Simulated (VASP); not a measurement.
Calculation: LDA (Ceperley-Alder, Perdew-Zunger), VASP's LDA PAW potentials (set 64) (plane waves; VASP).

The input files of a VASP run:

### KPOINTS
```
Regular mesh
0
gamma
13 13 13
```

### INCAR
```
SYSTEM = ZrN
PREC = Accurate
ENCUT = 520
EDIFF = 1E-6
NELM = 100
ALGO = Normal
LREAL = .FALSE.
LASPH = .TRUE.
ISMEAR = 1
SIGMA = 0.1
LMAXMIX = 4
LWAVE = .FALSE.
LCHARG = .FALSE.
IBRION = 2
ISIF = 3
NSW = 60
EDIFFG = -0.01
```

**POSCAR**
```
ZrN
1
    0.0000000000     2.2642074123     2.2642074123
    2.2642074123     0.0000000000     2.2642074123
    2.2642074123     2.2642074123     0.0000000000
Zr N
1 1
Direct
  0.0000000000   0.0000000000   0.0000000000
  0.5000000000   0.5000000000   0.5000000000
```

POTCAR, in this order: Zr_sv N (LDA.64 set). Program: vasp_std.

The resulting files:

File OSZICAR:
```
       N       E                     dE             d eps       ncg     rms          rms(c)
DAV:   1     0.127937643165E+03    0.12794E+03   -0.95944E+03  2016   0.142E+03
DAV:   2    -0.194258264750E+02   -0.14736E+03   -0.14028E+03  2392   0.370E+02
DAV:   3    -0.256249143689E+02   -0.61991E+01   -0.61089E+01  2772   0.715E+01
DAV:   4    -0.258463661888E+02   -0.22145E+00   -0.22135E+00  2704   0.124E+01
DAV:   5    -0.258510271957E+02   -0.46610E-02   -0.46607E-02  2748   0.157E+00    0.243E+01
DAV:   6    -0.225608530986E+02    0.32902E+01   -0.17540E+01  2328   0.338E+01    0.106E+01
DAV:   7    -0.224505489762E+02    0.11030E+00   -0.10964E+00  2660   0.849E+00    0.709E+00
DAV:   8    -0.224227997222E+02    0.27749E-01   -0.17902E-01  2288   0.384E+00    0.885E-01
DAV:   9    -0.224192009137E+02    0.35988E-02   -0.38575E-02  2560   0.135E+00    0.391E-01
DAV:  10    -0.224189358927E+02    0.26502E-03   -0.36581E-03  2276   0.695E-01    0.218E-01
DAV:  11    -0.224189094498E+02    0.26443E-04   -0.25466E-04  2272   0.201E-01    0.499E-02
DAV:  12    -0.224189050835E+02    0.43663E-05   -0.95202E-06  2676   0.347E-02    0.302E-03
DAV:  13    -0.224189050658E+02    0.17667E-07   -0.37254E-07  1384   0.797E-03
   1 F= -.22418905E+02 E0= -.22418868E+02  d E =-.224189E+02
```

OUTCAR:
```
------------------------ aborting loop because EDIFF is reached ----------------------------------------
  FORCE on cell =-STRESS in cart. coord.  units (eV):
  Direction    XX          YY          ZZ          XY          YZ          ZX
  --------------------------------------------------------------------------------------
  Total        0.0078349      0.0078349      0.0078349      0.0000000      0.0000000     -0.0000000
  in kB        0.5407128      0.5407128      0.5407128      0.0000000      0.0000000     -0.0000000
  external PRESSURE =       0.5407128 kB  Pullay stress =       0.0000000 kB
  volume of cell :       23.22
      direct lattice vectors                 reciprocal lattice vectors
     0.000000000  2.264207412  2.264207412    -0.220827826  0.220827826  0.220827826
     2.264207412  0.000000000  2.264207412     0.220827826 -0.220827826  0.220827826
     2.264207412  2.264207412  0.000000000     0.220827826  0.220827826 -0.220827826
  FREE ENERGIE OF THE ION-ELECTRON SYSTEM (eV)
  ---------------------------------------------------
  free  energy   TOTEN  =       -22.4189050658 eV

  energy  without entropy=      -22.4187927421  energy(sigma->0) =      -22.41886762

 reached required accuracy - stopping structural energy minimisation
```
(Selected blocks of OUTCAR.)

The compound is ZrN in the rock salt structure. It was relaxed first. The start is the result of an earlier pass. The electron count is odd and the run is not spin-polarised, which forces a metal.
